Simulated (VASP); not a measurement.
Given:

```xyz
6
Lattice="0.0000 3.3650 3.3650 3.3650 0.0000 3.3650 3.3650 3.3650 0.0000" Properties=species:S:1:pos:R:3 pbc="T T T"
Co     0.0000     0.0000     0.0000
Co     1.6825     1.6825     1.6825
Ti     4.2063     4.2063     4.2063
Ti     4.2063     2.5238     2.5238
Ti     2.5238     2.5238     4.2063
Ti     2.5238     4.2063     2.5238
```
Starting moments (μB, in the order of the record's atoms Co Co Ti Ti Ti Ti): 3.0 3.0 0.0 0.0 0.0 0.0.

These are LDA (Ceperley-Alder, Perdew-Zunger), VASP's LDA PAW potentials (set 64) (plane waves; VASP 6.6.1) values and carry that method's errors. Numerical set-up: 300 eV cut-off, 6×6×6 Γ-centred mesh, Fermi-Dirac smearing of 0.10 eV, potentials Co Ti_sv.

At this cut-off the stress carries a Pulay error, which pulls relaxed volumes low. Energy and stress use the plane-wave basis of the starting cell.

**Question.** The ions, cell shape and volume are relaxed. Which structure does the run end with?

**Answer.** 
```xyz
6
Lattice="0.0000 3.4334 3.4334 3.4334 0.0000 3.4334 3.4334 3.4334 0.0000" Properties=species:S:1:pos:R:3 pbc="T T T"
Co     0.0000     0.0000     0.0000
Co     1.7167     1.7167     1.7167
Ti     4.2917     4.2917     4.2917
Ti     4.2917     2.5750     2.5750
Ti     2.5750     2.5750     4.2917
Ti     2.5750     4.2917     2.5750
```
Space group Fd-3m (227), at a tolerance of 0.03 Å. The cell ends with 0.00 μB, on the sites 0.00 0.00 0.00 0.00 0.00 0.00 μB.

**Question.** How do energy and volume change from the first to the last step?

**Answer.** The energy (σ→0) changes by -21.5 meV/atom and the volume by +6.2 %, in 3 ionic steps.

```tsv
step	E(σ→0) (eV)	max force (eV/Å)	pressure (GPa)	volume (Å³)
1	-47.8939	0.000	9.83	76.21
2	-47.9176	0.000	-7.18	85.13
3	-48.0226	0.000	-0.04	80.95
```

The starting cell comes from a Crystallography Open Database entry named Ti2Co, but it is a cubic Laves (C15) arrangement with Ti on the majority site. Real Ti2Co has the larger Ti2Ni-type cell, so treat this one as hypothetical: its expansion on relaxing is no measure of LDA's error. Symmetry was kept, so distortions that lower it aren't found. The run is one of a series of settings (EDIFFG = -0.01, IBRION = 2, ISIF = 3, NSW = 50 against the base run), some of them coarse on purpose.
